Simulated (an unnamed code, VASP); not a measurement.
# HfSnSe2S2: VASP beside the unnamed code

One calculation is typed for both programs; each brings its own data sets. How far apart do they land? Of the first pair: The structure shown is the start of the unnamed-code relaxation below; VASP solves that cell, so the two are compared at the walk's first step.

Main program and level: unnamed code; plane waves, with VASP 6.6.1 beside it; PBE with D3(BJ).

**1. Set-up**

The cell holds 6 atoms: 1 Sn, 2 S, 2 Se and 1 Hf. Its edges and angles: a = 3.745 Å, b = 3.745 Å, c = 45.300 Å, α = 90.0°, β = 90.0°, γ = 120.0°. Vacuum lies along c.

**2. The unnamed code: relaxation, PBE with D3(BJ)**

The unnamed code runs on its PAW soft_1 files.

The two programs are compared at the cell with which this relaxation starts, whose forces are those of its first step.

input.yaml

```yaml
crystal:
  lattice:
    - [3.745, 0.0, 0.0]
    - [-1.8725, 3.2432651372, 0.0]
    - [0.0, 0.0, 45.3]
  atoms:
    - { symbol: Sn, position: [0.0, 0.0, 0.4332229581] }
    - { symbol: S, position: [0.3333333333, 0.6666666667, 0.4663355408] }
    - { symbol: Se, position: [0.6666666667, 0.3333333333, 0.4001103752] }
    - { symbol: Hf, position: [0.0, 0.0, 0.5667770419] }
    - { symbol: S, position: [0.3333333333, 0.6666666667, 0.5998896248] }
    - { symbol: Se, position: [0.6666666667, 0.3333333333, 0.5336644592] }
  periodic: [true, true, false]
kpoints:
  mp_grid: { grid: [6, 6, 1] }
hamiltonian:
  xc: pbe
  dispersion: d3bj
  pseudopotentials: { kind: paw, paw: { folder: soft_1 } }
scf:
  occupations: { method: fermi_dirac, width: 0.02 }
relax:
  f_tol: 0.01
  max_steps: 100
  cell: {}
```

Launch:

```console
$ dft run input.yaml --threads 4 --pin off --max-ram 17510MiB --backend cpu --events-out ev --progress --plain --runs-dir out
```

Numbers of over 12 decimals in the logs are rounded to 6 here.

Output:

```text
Engine: dft, aarch64-unknown-linux-gnu
Pseudopotentials: kind: paw
Pseudopotential: Sn, paw, valence charge 14, recommended cutoff 420 eV (normal), soft_1/Sn.paw
Pseudopotential: S, paw, valence charge 6, recommended cutoff 420 eV (normal), soft_1/S.paw
Pseudopotential: Se, paw, valence charge 16, recommended cutoff 420 eV (normal), soft_1/Se.paw
Pseudopotential: Hf, paw, valence charge 26, recommended cutoff 420 eV (normal), soft_1/Hf.paw
Functional definition: PBE
  parameter kappa = 0.804
  parameter beta = 0.066725
  exchange = pbe_x(kappa = kappa, mu = beta*pi^2/3)
  correlation = pbe_c(beta = beta)
Crystal: 6 atoms, lattice volume = 550.215 Å³
Basis set: ecut = 420 eV, 10831 PW (Γ), exchange–correlation on 54×54×640 points (8 copies of the dense FFT grid, shifted against one another)
Bands: 51, of which v1, the nominal top of the filled ones, is band 42 counted from 1 (41 counted from 0)
Symmetry: 6 space group operations
Space group: P3m1 (ITA 156), of the structure as read, at distance tolerance 8.2e-5 Å
k-points: 7 of 36 (time reversal used)
Non-local potential: Sn, projectors of the file, l = 0: 2, l = 1: 2, l = 2: 2, l = 3: 1
Non-local potential: S, projectors of the file, l = 0: 2, l = 1: 2, l = 2: 1
Non-local potential: Se, projectors of the file, l = 0: 2, l = 1: 2, l = 2: 3, l = 3: 1
Non-local potential: Hf, projectors of the file, l = 0: 3, l = 1: 2, l = 2: 2, l = 3: 3
PAW form: soft (Blöchl's): semilocal exchange-correlation on the pseudo side does not see the compensation charge
PAW one-centre angular grid: Sn, 590 points (default); XC on 64 Gauss nodes
PAW one-centre angular grid: S, 110 points (default); XC on 64 Gauss nodes
PAW one-centre angular grid: Se, 590 points (default); XC on 64 Gauss nodes
PAW one-centre angular grid: Hf, 590 points (default); XC on 64 Gauss nodes
Initial wavefunctions: pseudopotential atomic-orbital guess
Functional: x = pbe(κ = 0.804, μ = 0.219515), c = pbe(β = 0.066725)
SCF iter   1: F=—  HF=-34496.891159 eV  |F-HF|=—  |Δ(HF+E_count)|=         —  Δρ=2.19e-2  dr2=4.82e0  ethr=3.10e-3  ⟨swp⟩=15.6  Hψ=2088  notcnv=0
preconditioner: auto → Resta (q_TF=auto, 1.995 Å⁻¹)  ε∞=1.8  [insulator: Δε(μ)=1.468 eV  Ē_g=13.513 eV  σ=0.020 eV  W_gap=1.00  n_scr=70 (ndim 8)  ℏωp=11.8 eV  f_vac=0.721  D(μ)=0.00/eV (n_scr^D=0)  ε∞_Penn≈1.8  vacuum switching on, ρ_ref=1.3e-2 e/Å³]
SCF iter   2: F=—  HF=-34496.075362 eV  |F-HF|=—  |Δ(HF+E_count)|=   8.16e-1  Δρ=1.14e-2  dr2=5.87e0  ethr=3.10e-3  ⟨swp⟩=4.7  Hψ=846  notcnv=0  defer=23
preconditioner: auto → LDOS  [insulator: Δε(μ)=0.262 eV  Ē_g=11.139 eV  σ=0.020 eV  W_gap=0.83  n_scr=70 (ndim 8)  ℏωp=10.7 eV  f_vac=0.723  D(μ)=2.32/eV (n_scr^D=12)  ε∞_Penn≈1.9  β→1.0]
SCF iter   3: F=—  HF=-34495.720781 eV  |F-HF|=—  |Δ(HF+E_count)|=   3.55e-1  Δρ=4.81e-3  dr2=5.45e-1  ethr=3.10e-3  ⟨swp⟩=3.7  Hψ=563  notcnv=0  defer=32
SCF iter   4: F=—  HF=-34496.104243 eV  |F-HF|=—  |Δ(HF+E_count)|=   3.83e-1  Δρ=7.57e-3  dr2=3.62e0  ethr=6.48e-4  ⟨swp⟩=5.4  Hψ=732  notcnv=0  defer=32  recentre
SCF iter   5: F=—  HF=-34495.686232 eV  |F-HF|=—  |Δ(HF+E_count)|=   4.18e-1  Δρ=2.67e-3  dr2=1.70e-1  ethr=6.48e-4  ⟨swp⟩=5.0  Hψ=545  notcnv=0  defer=32
SCF iter   6: F=—  HF=-34495.673157 eV  |F-HF|=—  |Δ(HF+E_count)|=   1.31e-2  Δρ=1.03e-3  dr2=3.17e-2  ethr=2.02e-4  ⟨swp⟩=3.7  Hψ=551  notcnv=0  defer=31
SCF iter   7: F=—  HF=-34495.671145 eV  |F-HF|=—  |Δ(HF+E_count)|=   2.01e-3  Δρ=3.18e-4  dr2=1.48e-3  ethr=3.78e-5  ⟨swp⟩=3.4  Hψ=490  notcnv=0  defer=31
SCF iter   8: F=—  HF=-34495.671181 eV  |F-HF|=—  |Δ(HF+E_count)|=   3.61e-5  Δρ=1.33e-4  dr2=2.07e-4  ethr=1.77e-6  ⟨swp⟩=3.1  Hψ=650  notcnv=0  defer=31
SCF iter   9: F=—  HF=-34495.671162 eV  |F-HF|=—  |Δ(HF+E_count)|=   1.91e-5  Δρ=6.78e-5  dr2=5.97e-5  ethr=2.46e-7  ⟨swp⟩=3.4  Hψ=621  notcnv=0  defer=31
SCF iter  10: F=—  HF=-34495.671230 eV  |F-HF|=—  |Δ(HF+E_count)|=   6.78e-5  Δρ=3.05e-5  dr2=7.50e-6  ethr=7.10e-8  ⟨swp⟩=3.1  Hψ=629  notcnv=0  defer=31
SCF iter  11: F=—  HF=-34495.671231 eV  |F-HF|=—  |Δ(HF+E_count)|=   7.82e-7  Δρ=1.08e-5  dr2=1.96e-6  ethr=8.93e-9  ⟨swp⟩=2.7  Hψ=647  notcnv=0  defer=31
SCF iter  12: F=—  HF=-34495.671230 eV  |F-HF|=—  |Δ(HF+E_count)|=   2.47e-7  Δρ=4.51e-6  dr2=1.75e-7  ethr=2.34e-9  ⟨swp⟩=2.9  Hψ=568  notcnv=0  defer=31
SCF iter  13: F=-34495.671230 eV  HF=-34495.671230 eV  |F-HF|=2.26e-8  |Δ(HF+E_count)|=   2.70e-8  Δρ=1.33e-6  dr2=9.96e-9  ethr=1.19e-10  ⟨swp⟩=7.0  Hψ=1665  notcnv=0
SCF 1 converged in 13 iterations: F = -34495.671230 eV  dr2 = 9.96e-9
  greatest PAW one-centre occupation: 1.000 electrons in one spin orbital (limit 2), on the Se atom at site 2 (counted from 0), in its partial waves of l = 2
[...]
preconditioner: auto → Resta (q_TF=auto, 2.000 Å⁻¹)  ε∞=1.8  [insulator: Δε(μ)=0.640 eV  Ē_g=13.751 eV  σ=0.020 eV  W_gap=1.00  n_scr=70 (ndim 8)  ℏωp=11.9 eV  f_vac=0.727  D(μ)=0.00/eV (n_scr^D=0)  ε∞_Penn≈1.8  vacuum switching on, ρ_ref=1.4e-2 e/Å³]
SCF iter   2: F=—  HF=-34495.868497 eV  |F-HF|=—  |Δ(HF+E_count)|=   1.73e-5  Δρ=1.60e-4  dr2=3.66e-4  ethr=5.46e-7  ⟨swp⟩=2.4  Hψ=451  notcnv=0
SCF iter   3: F=—  HF=-34495.868520 eV  |F-HF|=—  |Δ(HF+E_count)|=   2.26e-5  Δρ=1.39e-4  dr2=5.31e-4  ethr=4.36e-7  ⟨swp⟩=3.1  Hψ=509  notcnv=0
SCF iter   4: F=—  HF=-34495.868467 eV  |F-HF|=—  |Δ(HF+E_count)|=   5.25e-5  Δρ=3.22e-5  dr2=1.34e-5  ethr=4.36e-7  ⟨swp⟩=2.6  Hψ=418  notcnv=0
SCF iter   5: F=—  HF=-34495.868563 eV  |F-HF|=—  |Δ(HF+E_count)|=   9.62e-5  Δρ=2.26e-5  dr2=6.06e-6  ethr=1.60e-8  ⟨swp⟩=3.0  Hψ=662  notcnv=0
SCF iter   6: F=—  HF=-34495.868563 eV  |F-HF|=—  |Δ(HF+E_count)|=   4.14e-7  Δρ=1.36e-5  dr2=5.77e-7  ethr=7.21e-9  ⟨swp⟩=2.4  Hψ=428  notcnv=0
SCF iter   7: F=—  HF=-34495.868563 eV  |F-HF|=—  |Δ(HF+E_count)|=   5.24e-8  Δρ=5.23e-6  dr2=6.23e-8  ethr=6.87e-10  ⟨swp⟩=3.0  Hψ=635  notcnv=0
SCF iter   8: F=-34495.868563 eV  HF=-34495.868563 eV  |F-HF|=6.26e-10  |Δ(HF+E_count)|=   3.84e-8  Δρ=1.71e-6  dr2=1.06e-8  ethr=5.55e-11  ⟨swp⟩=7.0  Hψ=1558  notcnv=0
SCF 6 converged in 8 iterations: F = -34495.868563 eV  dr2 = 1.06e-8
relax step   6: F+E_penalty+E_count = -34495.86856307 eV  Δ(F+E_penalty+E_count) = -1.438e-4 eV  max|allowed force component| = 8.490e-3 eV/Å  Δτ_max = 0.0101 Å  P = -0.069 N/m  Ω = 541.264 Å³  energy of the carried Pulay correction = +3.114e-4 eV  fix = [c, alpha, beta]  reactions: c -0.000 N/m  (8 SCF iters, dr2 threshold 4.66e-8 eV, accepted)
[...]
relax step   7: F+E_penalty+E_count = -34495.86859393 eV  Δ(F+E_penalty+E_count) = -3.085e-5 eV  max|allowed force component| = 1.062e-3 eV/Å  Δτ_max = 0.0009 Å  P = -0.010 N/m  Ω = 540.960 Å³  energy of the carried Pulay correction = +3.221e-4 eV  fix = [c, alpha, beta]  reactions: c -0.000 N/m  (7 SCF iters, dr2 threshold 3.31e-9 eV, accepted)
[...]
relax step   8: F+E_penalty+E_count = -34495.86829291 eV  Δ(F+E_penalty+E_count) = +3.010e-4 eV  max|allowed force component| = 1.038e-3 eV/Å  Δτ_max = 0.0000 Å  P = -0.011 N/m  Ω = 540.960 Å³  fix = [c, alpha, beta]  reactions: c -0.000 N/m  stress off target by 1.11e-2 N/m on what of the cell is left free  SCF on the basis re-selected at this cell (its energy is not comparable with the rows above)  (10 SCF iters)
basis re-selected at this cell: Δ(F+E_penalty+E_count) = +3.010e-4 eV, ΔP = -0.002 N/m vs the last step (what re-selecting the basis moved, of the pressure what is left beyond the Pulay correction that the steps carried, after the strain that the cell walked since its last selection, with what the two solves' SCF thresholds leave and, on support functions, any second-order correction that the steps lacked; it is no measure of the basis error at this ecutwfc). The dense FFT grid was sized anew with the basis: this SCF ran on 25×25×320 points, the steps before it on 27×27×320, so part of this shift can come from that change (see relax.cell in the input reference). [rest of the remark cut]
SCF converged after 10 iterations
Free energy (F): -34495.868293 eV
Harris-Foulkes:  -34495.868293 eV  (|F-HF|=5.82e-11)
Internal energy: -34495.868293 eV  (E = F + TS)
E sigma→0 (E₀):  -34495.868293 eV
Entropy (-TS):   -0.000000 eV (-0.000 meV/atom)
Fermi energy:    -5.435097 eV
--- Per-component energies (eV) ---
  E_band       = -2281.037860
  E_kinetic    = 1005.770716
  E_local      = -424730.759642  (includes V_loc(G=0)·N_el)
  E_nonlocal   = -434.215041
  E_hartree    = 211669.257410
  E_xc         = -739.139481
  E_vxc        = -679.665228  (∫ρ·V_xc dr)
  E_paw        = -17546.042946  (= ΣΔE_a)
  E_vpaw       = -780.683246  (= ΣTr[D̂ρ^β])
  E_aug_tail   = -0.000377  (compensation charges beyond the density's cutoff)
  E_ewald      = 196281.028790
  E_disp       = -1.767721  (pairwise vdW)
  E_smearing   = -0.000000  (= −TS)
  E_closure    = 0.000000  (closes the sum)
  Σ components = -34495.868293   (vs F -34495.868293, Δ=0.00e0)
--- Forces (eV/Å), atoms counted from 1 ---
  atom   1  Sn    -0.00000000    -0.00000000     0.00037453
  atom   2  S      0.00000000     0.00000000    -0.00103818
  atom   3  Se     0.00000000    -0.00000000     0.00081365
  atom   4  Hf     0.00000000    -0.00000000    -0.00006027
  atom   5  S      0.00000000    -0.00000000     0.00044229
  atom   6  Se     0.00000000     0.00000000    -0.00053206
  max |Σ_I F_I| component: 3.86e-8 eV/Å
--- 2D stress c σ (N/m, compression-positive) ---
       -0.011130      -0.000000      -0.000000
        0.000000      -0.011130      -0.000000
       -0.000000      -0.000000      -0.000000
  P = ½ c Tr σ = -0.0111 N/m
--- Relaxed structure (7 steps of the walk, 6 accepted, 1 SCFs on fresh bases) ---
  F+E_penalty+E_count = -34495.86829291 eV   max|allowed force component| = 1.038e-3 eV/Å   (the final SCF, on the basis selected at the relaxed cell)
  cell:  # Å, volume = 540.9601 Å³
    - [3.713370, 0.0, 0]
    - [-1.856685, 3.215873, 0]
    - [0, 0, 45.3]
  atoms:
    - { symbol: Sn, position: [0, 0, 0.435895] }
    - { symbol: S, position: [0.333333, 0.666667, 0.468373] }
    - { symbol: Se, position: [0.666667, 0.333333, 0.399929] }
    - { symbol: Hf, position: [0, 0, 0.566972] }
    - { symbol: S, position: [0.333333, 0.666667, 0.597499] }
    - { symbol: Se, position: [0.666667, 0.333333, 0.531332] }
```

It took 46 s on 4 threads of Arm Neoverse V1, shared host; peak memory 1.1 GiB.

Reading the cycles: dr2 is the Hartree energy of the density residual (eV), the measure of convergence; HF is the Harris–Foulkes estimate of the energy, which meets the free energy F at convergence.

**3. VASP: single point, PBE with D3(BJ), start cell, pair 1**

The same cell, functional, mesh and smearing now go to VASP, with its own data sets.

Lines of VASP's logs that name or quote its potential files are left out.

INCAR

```
SYSTEM = HfSnSe2S2
PREC = Accurate
ENCUT = 400
EDIFF = 1E-06
NELM = 120
ISMEAR = -1
SIGMA = 0.02
LREAL = .FALSE.
ALGO = Normal
GGA = PE
IVDW = 12
NBANDS = 30
LASPH = .TRUE.
LORBIT = 11
LWAVE = .FALSE.
LCHARG = .FALSE.
ISIF = 2
LDIPOL = .TRUE.
IDIPOL = 3
DIPOL = 0.5 0.5 0.5
LVHAR = .TRUE.
GGA_COMPAT = .FALSE.
EFERMI = MIDGAP
NELMDL = -8
KPAR = 2
```

POSCAR

```
HfSnSe2S2
1.0
    3.7450000000      0.0000000000      0.0000000000
   -1.8725000000      3.2432650000      0.0000000000
    0.0000000000      0.0000000000     45.3000000000
Sn S Se Hf
1 2 2 1
Direct
    0.0000000000      0.0000000000      0.4332229581
    0.3333333847      0.6666667694      0.4663355408
    0.3333333847      0.6666667694      0.5998896247
    0.6666666153      0.3333332306      0.4001103753
    0.6666666153      0.3333332306      0.5336644592
    0.0000000000      0.0000000000      0.5667770419
```

KPOINTS

```
Automatic mesh
0
Gamma
6 6 1
0 0 0
```

PAW data sets: Sn_d, S, Se and Hf_pv (PBE family, release 64).

Launch:

```console
$ mpirun -np 2 vasp_std
```

Output:

```text
[banner, memory and clock lines left out]
running    2 mpi-ranks, on    1 nodes
 distrk:  each k-point on    1 cores,    2 groups
 distr:  one band on    1 cores,    1 groups

 POSCAR found type information on POSCAR SnS SeHf
 POSCAR found :  4 types and       6 ions
 LDA part: xc-table for (Slater+PW92), standard interpolation
 POSCAR, INCAR and KPOINTS ok, starting setup
 FFT: planning ... GRIDC
 FFT: planning ... GRID_SOFT
 FFT: planning ... GRID
 WAVECAR not read
 entering main loop
       N       E                     dE             d eps       ncg     rms          rms(c)
DAV:   1     0.344886452588E+03    0.34489E+03   -0.17536E+04   532   0.101E+03
DAV:   2     0.117226991331E+02   -0.33316E+03   -0.32587E+03   586   0.237E+02
DAV:   3    -0.344921338404E+02   -0.46215E+02   -0.45849E+02   496   0.996E+01
DAV:   4    -0.363108614544E+02   -0.18187E+01   -0.18098E+01   528   0.246E+01
DAV:   5    -0.363787632652E+02   -0.67902E-01   -0.67854E-01   580   0.438E+00
DAV:   6    -0.363807632929E+02   -0.20000E-02   -0.19996E-02   600   0.759E-01
DAV:   7    -0.363807988556E+02   -0.35563E-04   -0.35558E-04   602   0.103E-01
DAV:   8    -0.363807995824E+02   -0.72677E-06   -0.72677E-06   506   0.136E-02    0.452E+01
DAV:   9    -0.342786685210E+02    0.21021E+01   -0.55112E+00   484   0.130E+01    0.329E+01
DAV:  10    -0.343694589836E+02   -0.90790E-01   -0.33747E+00   506   0.918E+00    0.660E+00
DAV:  11    -0.341902041156E+02    0.17925E+00   -0.68793E-01   498   0.513E+00    0.361E+00
DAV:  12    -0.341932559978E+02   -0.30519E-02   -0.11459E-01   576   0.156E+00    0.101E+00
DAV:  13    -0.341914622725E+02    0.17937E-02   -0.19024E-02   474   0.750E-01    0.581E-01
DAV:  14    -0.341913729268E+02    0.89346E-04   -0.22647E-03   504   0.226E-01    0.455E-01
[...]
DAV:  21    -0.341915029886E+02   -0.38052E-04   -0.29862E-06   404   0.478E-03    0.459E-03
DAV:  22    -0.341915340637E+02   -0.31075E-04   -0.20225E-06   402   0.364E-03    0.843E-03
DAV:  23    -0.341915480358E+02   -0.13972E-04   -0.29155E-07   346   0.180E-03    0.296E-03
DAV:  24    -0.341915610087E+02   -0.12973E-04   -0.23309E-07   340   0.161E-03    0.165E-03
DAV:  25    -0.341915636985E+02   -0.26897E-05   -0.42368E-08   318   0.101E-03    0.150E-03
DAV:  26    -0.341915678688E+02   -0.41703E-05   -0.48196E-08   318   0.769E-04    0.774E-04
DAV:  27    -0.341915705438E+02   -0.26750E-05   -0.47801E-08   318   0.565E-04    0.726E-04
DAV:  28    -0.341915714703E+02   -0.92653E-06   -0.14602E-08   318   0.462E-04
   1 F= -.35906969E+02 E0= -.35906968E+02  d E =-.134804E-05
```

(Part 1 of 2 ends here.)

[Lines on the potential files, build, host, timing and source positions are cut from VASP's logs without a mark.]

[Logs are printed without paths, hosts, clocks, repeated set-up lines and the standing remarks that a program may print on its own settings, such as how far it seeks lower states.]

[Hosts, paths, dates, database ids (printed as entryN), source tags and the programs' standing remarks are cut or masked in the printed files.]

[VASP runs that did not converge can be left out without a line of their own.]
